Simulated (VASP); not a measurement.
# YSi2Ru2 (P1) in VASP: notebook

The runs below take YSi2Ru2 through single point, molecular dynamics, with PBE.

Everything below comes from runs of VASP 6.6.1. Logs are shortened: lines on timing, memory, paths and dates and some standing lists are left out, and cuts for length are marked.

### 1 The structure

The typed cell holds 5 atoms: a = 4.035 Å, b = 4.029 Å, c = 5.527 Å, α = 69.02°, β = 69.30°, γ = 89.37°.

The cell was built by a generator and needn't be a form met in nature.

### 2 Single point, PBE

Input file INCAR:

```
PREC     = Accurate       # precision mode
ENCUT    = 520            # plane-wave cutoff, eV
EDIFF    = 1E-6           # SCF threshold, eV
ISMEAR   = -1             # smearing method
SIGMA    = 0.05           # smearing width, eV
LREAL    = False          # projectors in reciprocal space
LASPH    = True           # aspherical terms in the spheres
NELM     = 100            # most SCF steps
ALGO     = Normal         # electronic algorithm
ISIF     = 2              # what is computed and relaxed
LWAVE    = False          # write WAVECAR
LCHARG   = False          # write CHGCAR
GGA      = PE             # functional
NBANDS   = 32             # bands
```

Input file KPOINTS:

```
Automatic mesh
0
Gamma
  4 4 3
```

Input file POSCAR:

```
YSi2Ru2
1.0
    0.0220800000      4.0346950000      0.0367010000
    4.0291830000      0.0220800000      0.0248490000
    1.9971180000      1.9862740000     -4.7552470000
Y Ru Si
1 2 2
Direct
    0.0594756217      0.0420531475      0.9582698424
    0.7535534414      0.2320154312      0.4908808136
    0.2454151760      0.7010216187      0.5194379322
    0.3809922311      0.3682775761      0.2744339306
    0.6479027087      0.6225643912      0.7896060457
```

Potentials or basis: VASP PAW PBE potentials, release 64 (Y_sv, Ru_pv, Si).

On the command line:

```sh
> cat potpaw_PBE.64/Y_sv/POTCAR potpaw_PBE.64/Ru_pv/POTCAR potpaw_PBE.64/Si/POTCAR > POTCAR
> mpirun -np 1 vasp_std > vasp.out
```

OUTCAR:

```text
PREC = Accurate
   ENCUT = 520
   EDIFF = 1E-6
   ISMEAR = -1
   LREAL = False
   LASPH = True
   NELM = 100
   ISIF = 2
   GGA = PE

 ion  position               nearest neighbor table
   1  0.059  0.042  0.958-   3 2.76   5 2.92   2 2.94   5 2.96   5 2.97   5 3.00   3 3.07   2 3.10
                             4 3.12   2 3.13   4 3.20   4 3.23   3 3.26   4 3.27   4 3.36   2 3.39
   2  0.754  0.232  0.491-   4 2.19   5 2.36   4 2.36   5 2.59   3 2.77   3 2.84   3 2.90   3 2.90
                             1 2.94   1 3.10   1 3.13   1 3.39
   3  0.245  0.701  0.519-   4 2.17   5 2.30   4 2.50   5 2.52   1 2.76   2 2.77   2 2.84   2 2.90
                             2 2.90   1 3.07   1 3.26   1 3.48
   4  0.381  0.368  0.274-   3 2.17   2 2.19   5 2.33   2 2.36   3 2.50   1 3.12   1 3.20   1 3.23
                             1 3.27   1 3.36
   5  0.648  0.623  0.790-   3 2.30   4 2.33   2 2.36   3 2.52   2 2.59   1 2.92   1 2.96   1 2.97
                             1 3.00

  LATTYP: Found a triclinic cell.
 ALAT       =     5.5268561353
 B/A-ratio  =     0.7290437861
 C/A-ratio  =     0.7300574204
 COS(alpha) =     0.0110076564
 COS(beta)  =     0.3535170383
 COS(gamma) =     0.3579989442

  Lattice vectors:

 A1 = (  -1.9971180000,  -1.9862740000,   4.7552470000)
 A2 = (  -4.0291830000,  -0.0220800000,  -0.0248490000)
 A3 = (  -0.0220800000,  -4.0346950000,  -0.0367010000)

Analysis of symmetry for initial positions (statically):
=====================================================================
 Subroutine PRICEL returns:
 Original cell was already a primitive cell.

 Routine SETGRP: Setting up the symmetry group for a
 triclinic supercell.

 Subroutine GETGRP returns: Found  1 space group operations
 (whereof  1 operations were pure point group operations)
 out of a pool of  2 trial point group operations.

The static configuration has the point symmetry C_1 .

Analysis of symmetry for dynamics (positions and initial velocities):
=====================================================================
 Subroutine PRICEL returns:
 Original cell was already a primitive cell.

 Routine SETGRP: Setting up the symmetry group for a
 triclinic supercell.

 Subroutine GETGRP returns: Found  1 space group operations
 (whereof  1 operations were pure point group operations)
 out of a pool of  2 trial point group operations.

The dynamic configuration has the point symmetry C_1 .

 Subroutine INISYM returns: Found  1 space group operations
 (whereof  1 operations are pure point group operations),
 and found     1 'primitive' translations

----------------------------------------------------------------------------------------

                                     Primitive cell

  volume of cell :      77.7927

  direct lattice vectors                    reciprocal lattice vectors
     0.022080000  4.034695000  0.036701000    -0.001984155  0.246930421  0.102309908
     4.029183000  0.022080000  0.024849000     0.247566506 -0.002291887  0.103016144
     1.997118000  1.986274000 -4.755247000     0.001278369  0.001893833 -0.208966070

  length of vectors
     4.034922333  4.029320122  5.526856135     0.267293634  0.268154346  0.208978561

  position of ions in fractional coordinates (direct lattice)
     0.059475622  0.042053147  0.958269842
     0.753553441  0.232015431  0.490880814
     0.245415176  0.701021619  0.519437932
     0.380992231  0.368277576  0.274433931
     0.647902709  0.622564391  0.789606046

  ion indices of the primitive-cell ions
   primitive index   ion index
                 1           1
                 2           2
                 3           3
                 4           4
                 5           5

----------------------------------------------------------------------------------------

 KPOINTS: Automatic mesh

Automatic generation of k-mesh.
 Grid dimensions read from file:
 generate k-points for:    4    4    3

 Generating k-lattice:

  Cartesian coordinates                     Fractional coordinates (reciprocal lattice)
    -0.000496039  0.061732605  0.025577477     0.250000000  0.000000000  0.000000000
     0.061891626 -0.000572972  0.025754036     0.000000000  0.250000000  0.000000000
     0.000426123  0.000631278 -0.069655357     0.000000000 -0.000000000  0.333333333

  Length of vectors
     0.066823409  0.067038587  0.069659520

  Shift w.r.t. Gamma in fractional coordinates (k-lattice)
     0.000000000  0.000000000  0.000000000

 Subroutine IBZKPT returns following result:
 ===========================================

 Found     26 irreducible k-points:

 Following reciprocal coordinates:
            Coordinates               Weight
  0.000000  0.000000  0.000000      1.000000
  0.250000 -0.000000  0.000000      2.000000
  0.500000 -0.000000  0.000000      1.000000
  0.000000  0.250000 -0.000000      2.000000
  0.250000  0.250000 -0.000000      2.000000
  0.500000  0.250000 -0.000000      2.000000
[... 16 lines left out ...]
 -0.000000 -0.250000  0.333333      2.000000
  0.250000 -0.250000  0.333333      2.000000
 [... further k-points ...]
   k-points           NKPTS =     26   k-points in BZ     NKDIM =     26   number of bands    NBANDS=     32
   number of dos      NEDOS =    301   number of ions     NIONS =      5
   total plane-waves  NPLWV =  37800
   dimension x,y,z NGX =    30 NGY =   30 NGZ =   42
   dimension x,y,z NGXF=    60 NGYF=   60 NGZF=   84
   ions per type =               1   2   2
   NGX,Y,Z   is equivalent  to a cutoff of  12.36, 12.38, 12.63 a.u.
   NGXF,Y,Z  is equivalent  to a cutoff of  24.72, 24.76, 25.27 a.u.
 SYSTEM =  unknown system
   PREC   = accura    normal or accurate (medium, high low for compatibility)
   ISTART =      0    job   : 0-new  1-cont  2-samecut
   ICHARG =      2    charge: 1-file 2-atom 10-const
   ISPIN  =      1    spin polarized calculation?
   LNONCOLLINEAR =      F non collinear calculations
   LSORBIT =      F    spin-orbit coupling
   LASPH  =      T    aspherical Exc in radial PAW
   ENCUT  =  520.0 eV  38.22 Ry    6.18 a.u.   7.50  7.49 10.28*2*pi/ulx,y,z
   NELM   =    100;   NELMIN=  2; NELMDL= -5     # of ELM steps
   EDIFF  = 0.1E-05   stopping-criterion for ELM
   LREAL  =      F    real-space projection
   EDIFFG = 0.1E-04   stopping-criterion for IOM
   NSW    =      0    number of steps for IOM
   IBRION =     -1    ionic relax: 0-MD 1-quasi-New 2-CG
   NFREE  =      0    steps in history (QN), initial steepest desc. (CG)
   ISIF   =      2    stress and relaxation
   ISYM   =      2    0-nonsym 1-usesym 2-fastsym
   POTIM  = 0.5000    time-step for ionic-motion
   TEBEG  =    0.0;   TEEND  =   0.0 temperature during run
   PSTRESS=    0.0 pullay stress
   NELECT =      47.0000    total number of electrons
   NUPDOWN=      -1.0000    fix difference up-down
   EMIN   =  10.00;   EMAX   =-10.00  energy-range for DOS
   EFERMI =   0.00;   METHOD = LEGACY
   ISMEAR =    -1;   SIGMA  =   0.05  broadening in eV -4-tet -1-fermi 0-gaus
   EFERMI_NEDOS =   21; number of points for ismear=-14 and -15
   IALGO  =     38    algorithm
   IMIX   =      4    mixing-type and parameters
     AMIX     =   0.40;   BMIX     =  1.00
     AMIX_MAG =   1.60;   BMIX_MAG =  1.00
  volume/ion in A,a.u.               =      15.56       104.99
  Fermi-wavevector in a.u.,A,eV,Ry     =   1.383974  2.615331 26.060368  1.915383
  Thomas-Fermi vector in A             =   2.508521
   LORBIT       =      0    0 simple, 1 ext, 2 COOP (PROOUT), +10 PAW based schemes
   GGA     = PE    functional components
   LHFCALC =     F    Hartree Fock is set to
   AEXX    =    0.0000 exact exchange contribution
   IVDW    =     0    specifies the selected vdW correction
   LEPSILON=     F    determine dielectric tensor
   LRPA    =     F    only Hartree local field effects (RPA)
 non-spin polarized calculation
  energy-cutoff  :      520.00
  volume of cell :       77.79
 maximum number of plane-waves:      2115
   NGX = 15   NGY = 15   NGZ = 21

 number of electron      46.9999997 magnetization

 Free energy of the ion-electron system (eV)
  ---------------------------------------------------
  ext. energy  EPLUGINS =         0.00000000
  ---------------------------------------------------
  free energy    TOTEN  =       -38.93656796 eV

  energy without entropy =      -38.91141113  energy(sigma->0) =      -38.92398954

 E-fermi :   9.1548     XC(G=0): -12.0693

 val. band max:        9.1525429487   @ k =   0.2500   0.5000   0.3333
 cond. band min:       9.1957643567   @ k =   0.0000   0.0000   0.0000
 fundamental gap:      0.0432214080
 Fermi energy:         9.1547678726

 k-point     1 :       0.0000    0.0000    0.0000
  band No.  band energies     occupation
      1     -33.2279      2.00000
      2     -33.1526      2.00000
      3     -33.0067      2.00000
      4     -32.9628      2.00000
      5     -32.8480      2.00000
      6     -32.7805      2.00000
[... 24 lines left out ...]
     31      14.4903      0.00000
     32      15.5633      0.00000

 k-point     2 :       0.2500   -0.0000    0.0000
  band No.  band energies     occupation
      1     -33.1985      2.00000
      2     -33.1223      2.00000
      3     -33.0135      2.00000
      4     -32.9763      2.00000
      5     -32.8843      2.00000
      6     -32.8029      2.00000
[... 24 lines left out ...]
     31      14.8022      0.00000
     32      15.5545      0.00000

 k-point     3 :       0.5000   -0.0000    0.0000
  band No.  band energies     occupation
      1     -33.1569      2.00000
      2     -33.0859      2.00000
      3     -33.0270      2.00000
      4     -32.9848      2.00000
      5     -32.9341      2.00000
      6     -32.8271      2.00000
[... 24 lines left out ...]
     31      14.3579      0.00000
     32      15.2723      0.00000

 k-point     4 :       0.0000    0.2500   -0.0000
  band No.  band energies     occupation
      1     -33.1943      2.00000
      2     -33.1271      2.00000
      3     -33.0073      2.00000
      4     -32.9840      2.00000
      5     -32.8780      2.00000
      6     -32.8078      2.00000
[... 24 lines left out ...]
     31      14.8163      0.00000
     32      15.3851      0.00000

 k-point     5 :       0.2500    0.2500   -0.0000
  band No.  band energies     occupation
      1     -33.2578      2.00000
      2     -33.0545      2.00000
      3     -33.0236      2.00000
      4     -32.9688      2.00000
      5     -32.9396      2.00000
      6     -32.7607      2.00000
[... 584 lines left out ...]
     31      14.4968      0.00000
     32      14.9983      0.00000

 k-point    22 :      -0.2500    0.5000    0.3333
  band No.  band energies     occupation
      1     -33.2537      2.00000
      2     -33.1023      2.00000
      3     -33.0174      2.00000
      4     -32.9575      2.00000
      5     -32.8995      2.00000
      6     -32.7825      2.00000
[... 24 lines left out ...]
     31      14.8965      0.00000
     32      15.3052      0.00000

 k-point    23 :      -0.0000   -0.2500    0.3333
  band No.  band energies     occupation
      1     -33.1966      2.00000
      2     -33.1309      2.00000
      3     -33.0286      2.00000
      4     -32.9873      2.00000
      5     -32.8834      2.00000
      6     -32.7948      2.00000
[... 24 lines left out ...]
     31      14.1145      0.00000
     32      15.4942      0.00000

 k-point    24 :       0.2500   -0.2500    0.3333
  band No.  band energies     occupation
      1     -33.2127      2.00000
      2     -33.1107      2.00000
      3     -33.0467      2.00000
      4     -32.9735      2.00000
      5     -32.8765      2.00000
      6     -32.7941      2.00000
[... 24 lines left out ...]
     31      14.6939      0.00000
     32      15.1353      0.00000

 [... further k-points ...]

------------------------ aborting loop because EDIFF is reached ----------------------------------------

  FORCE on cell =-STRESS in cart. coord.  units (eV):
  Direction    XX          YY          ZZ          XY          YZ          ZX
  --------------------------------------------------------------------------------------
  -------------------------------------------------------------------------------------
  Total        8.3059127      9.6992139      7.2120104     -1.2818551     -0.6924657     -1.6979825
  in kB      171.0641636    199.7598560    148.5347344    -26.4004073    -14.2616547    -34.9707460
  external PRESSURE =     173.1195847 kB  Pullay stress =       0.0000000 kB

 VOLUME and BASIS-vectors are now :
 -----------------------------------------------------------------------------
  energy-cutoff  :      520.00
  volume of cell :       77.79
      direct lattice vectors                 reciprocal lattice vectors
     0.022080000  4.034695000  0.036701000    -0.001984155  0.246930421  0.102309908
     4.029183000  0.022080000  0.024849000     0.247566506 -0.002291887  0.103016144
     1.997118000  1.986274000 -4.755247000     0.001278369  0.001893833 -0.208966070

 POSITION                                       TOTAL-FORCE (eV/Angst)
 -----------------------------------------------------------------------------------
      2.08453      2.14428     -4.55358        -0.590923     -0.222480     -1.773027
      1.93182      4.02051     -2.30084         0.627015      2.118775     -1.598793
      3.86734      2.03740     -2.44363         3.535290      1.180466     -0.110249
      2.04035      2.09042     -1.28187        -2.498333     -1.628025      1.450065
      4.09967      4.19621     -3.71552        -1.073050     -1.448736      2.032005
 -----------------------------------------------------------------------------------
    total drift:                               -0.000058      0.000057      0.000324

  FREE ENERGIE OF THE ION-ELECTRON SYSTEM (eV)
  ---------------------------------------------------
  free  energy   TOTEN  =       -38.9365679629 eV

  energy  without entropy=      -38.9114111255  energy(sigma->0) =      -38.92398954
```

Wall time 43 s (1 thread of AMD EPYC 9R45 (Zen 5), shared host); peak memory 0.21 GiB.

What came out:

```
Free energy            : -38.9366 eV
Pressure               : 17.3 GPa
Largest force          : 3.729 eV/Å
Band gap on the k mesh : none (metal or under the smearing width)
```

Forces in eV/Å, atoms in the order of the input:
```
Y   -0.591 -0.222 -1.773
Ru   0.627  2.119 -1.599
Ru   3.535  1.180 -0.110
Si  -2.498 -1.628  1.450
Si  -1.073 -1.449  2.032
```

Stress tensor (GPa, compression positive):
```
17.11 -2.64 -3.50
-2.64 19.98 -1.43
-3.50 -1.43 14.85
```

Caveat: the k mesh is coarse (spacing up to 0.44 Å⁻¹), so the values aren't converged; so large a pressure means that the cell lies far from this level's equilibrium, or that cutoff or potentials fall short; forces of over 1 eV/Å show positions far from the minimum, so gaps and moduli don't describe the material at rest.

### 3 Single point, PBE

Input file INCAR:

```
SYSTEM = YSi2Ru2
PREC = Accurate
ENCUT = 520
EDIFF = 1E-6
ISMEAR = -1
SIGMA = 0.05
LREAL = .FALSE.
LASPH = .TRUE.
NELM = 60
ALGO = Fast
ISIF = 2
LWAVE = .FALSE.
LCHARG = .TRUE.
GGA = PE
LELF = .TRUE.
LVHAR = .TRUE.
NBANDS = 32
```

Input file KPOINTS:

```
Automatic mesh
0
G
  4 4 3
  0 0 0
```

Input file POSCAR:

```
YSi2Ru2
1.0
    0.0220800000      4.0346950000      0.0367010000
    4.0291830000      0.0220800000      0.0248490000
    1.9971180000      1.9862740000     -4.7552470000
Y Ru Si
1 2 2
Direct
    0.0607565903      0.0401687999      0.9589899288
    0.7520840087      0.2328316565      0.4911605788
    0.2466991459      0.7083893143      0.5221087088
    0.3775353404      0.3467844379      0.2747148930
    0.6479716862      0.6205703529      0.7764279672
```

Potentials or basis: VASP PAW PBE potentials, release 64 (Y_sv, Ru_pv, Si).

On the command line:

```sh
> cat potpaw_PBE.64/Y_sv/POTCAR potpaw_PBE.64/Ru_pv/POTCAR potpaw_PBE.64/Si/POTCAR > POTCAR
> mpirun -np 1 vasp_std > vasp.out
```

OUTCAR:

```text
SYSTEM = YSi2Ru2
   PREC = Accurate
   ENCUT = 520
   EDIFF = 1E-6
   ISMEAR = -1
   LREAL = .FALSE.
   LASPH = .TRUE.
   NELM = 60
   ISIF = 2
   GGA = PE

 ion  position               nearest neighbor table
   1  0.061  0.040  0.959-   3 2.78   2 2.93   5 2.95   5 2.97   5 2.99   5 3.02   3 3.03   4 3.06
                             2 3.11   2 3.13   4 3.20   4 3.24   3 3.27   4 3.28   2 3.38   4 3.42
   2  0.752  0.233  0.491-   4 2.19   4 2.35   5 2.35   5 2.53   3 2.79   3 2.87   3 2.87   3 2.89
                             1 2.93   1 3.11   1 3.13   1 3.38
   3  0.247  0.708  0.522-   4 2.27   5 2.28   4 2.40   5 2.44   1 2.78   2 2.79   2 2.87   2 2.87
                             2 2.89   1 3.03   1 3.27   1 3.49
   4  0.378  0.347  0.275-   2 2.19   3 2.27   2 2.35   5 2.39   3 2.40   1 3.06   1 3.20   1 3.24
[... 1054 lines left out ...]
  Total        7.2312126     10.2155934      6.3039710     -0.9160808     -0.8165480     -0.2291335
  in kB      148.9302117    210.3949334    129.8332375    -18.8671143    -16.8171881     -4.7191119
  external PRESSURE =     163.0527942 kB  Pullay stress =       0.0000000 kB

 VOLUME and BASIS-vectors are now :
 -----------------------------------------------------------------------------
  energy-cutoff  :      520.00
  volume of cell :       77.79
      direct lattice vectors                 reciprocal lattice vectors
     0.022080000  4.034695000  0.036701000    -0.001984155  0.246930421  0.102309908
     4.029183000  0.022080000  0.024849000     0.247566506 -0.002291887  0.103016144
     1.997118000  1.986274000 -4.755247000     0.001278369  0.001893833 -0.208966070

 POSITION                                       TOTAL-FORCE (eV/Angst)
 -----------------------------------------------------------------------------------
      2.07840      2.15084     -4.55701        -0.754171     -0.431845     -1.724126
      1.93563      4.01515     -2.30220         0.731416      2.073158     -1.451485
      3.90239      2.04805     -2.45610         1.554882      0.986785      0.790113
      1.95423      2.07656     -1.28386        -0.721142     -1.443326      1.259336
      4.06532      4.17027     -3.65291        -0.810986     -1.184772      1.126162
 -----------------------------------------------------------------------------------
    total drift:                               -0.000349     -0.000313     -0.002171

  FREE ENERGIE OF THE ION-ELECTRON SYSTEM (eV)
  ---------------------------------------------------
  free  energy   TOTEN  =       -39.3550830924 eV

  energy  without entropy=      -39.3355962389  energy(sigma->0) =      -39.34533967
```

Run time: 72 s. Hardware: 1 thread of AMD EPYC 9R45 (Zen 5), shared host; peak memory 0.21 GiB.

What came out:

- Free energy: -39.3551 eV
- Pressure: 16.3 GPa
- Largest force: 2.634 eV/Å
- Band gap on the k mesh: none (metal or under the smearing width)

Forces in eV/Å, atoms in the order of the input:
```
Y   -0.754 -0.432 -1.724
Ru   0.731  2.073 -1.451
Ru   1.555  0.987  0.790
Si  -0.721 -1.443  1.259
Si  -0.811 -1.185  1.126
```

Stress tensor (GPa, compression positive):
```
14.89 -1.89 -0.47
-1.89 21.04 -1.68
-0.47 -1.68 12.98
```

Caveat: the k mesh is coarse (spacing up to 0.44 Å⁻¹), so the values aren't converged; so large a pressure means that the cell lies far from this level's equilibrium, or that cutoff or potentials fall short; forces of over 1 eV/Å show positions far from the minimum, so gaps and moduli don't describe the material at rest.

[end of part 1 of 2]
